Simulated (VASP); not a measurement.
SiGe: single point with PBE

SiGe:

```
CELL_PARAMETERS angstrom
3.61658 0.00000 0.00000
-1.80829 3.13205 0.00000
0.00000 0.00000 3.23232
ATOMIC_POSITIONS crystal
Si 0.00000 0.00000 0.00000
Ge 0.66667 0.33333 0.50000
```

The cell was built by a generator and needn't be a form met in nature.

| Quantity | Value |
| --- | --- |
| Program | VASP 6.6.1 |
| Task | single point |
| Functional | PBE |
| Potentials or basis | VASP PAW PBE potentials, release 64 (Si, Ge_d) |
| Cutoff | 520 eV |
| k mesh | 6 × 6 × 6 |
| Occupations | gaussian, width 0.1 eV |
| Spin | no spin polarisation |

The pressure is -0.1 GPa and the band gap on the k mesh is none (metal or under the smearing width).

Stress tensor (GPa, compression positive):
```
-0.22  0.00  0.00
 0.00 -0.22  0.00
 0.00  0.00  0.15
```

Levels at points of the mesh, in eV from the Fermi level:
```
           k point  band 7  band 8  band 9  band 10  band 11  band 12
(0.00, 0.00, 0.00)   -0.09   -0.04   -0.04     0.31     3.63     3.63
(0.50, 0.00, 0.00)   -8.25   -2.19    0.42     2.36     4.57     5.80
(0.00, 0.00, 0.50)   -9.10    3.02    3.02     3.15     3.15     4.37
(0.50, 0.00, 0.50)   -6.38   -4.67   -4.41     1.17     1.40     3.86
```

Run time: 22 s on 1 thread of Intel Xeon 8259CL, on a shared host, peak memory 0.15 GiB.
